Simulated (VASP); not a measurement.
Consider the following.

```
CELL_PARAMETERS angstrom
      0.00000     3.27185     3.27185
      3.27185     0.00000     3.27185
      3.27185     3.27185     0.00000
ATOMIC_POSITIONS crystal
  Rb 0.00000 0.00000 0.00000
  Cl 0.50000 0.50000 0.50000
```

Calculation: PBEsol GGA, VASP's PBE PAW potentials (set 64) (plane waves; VASP 6.6.1). Run with 520 eV cut-off, 7×7×7 Γ-centred mesh, Gaussian smearing of 0.050 eV, potentials Rb_sv Cl.

Question: The job: RbCl (rock salt), 2 atoms, PBEsol, static run, 520 eV, 7×7×7 Γ-centred mesh. Roughly how much core time does it take on a busy server core?

Answer: About 10 core-seconds (one run on a shared machine, a rough figure). It had 20 irreducible k-points, 12 bands, up to 1917 plane waves and 13 electronic steps.

The compound is RbCl in the rock salt structure. It was relaxed first.
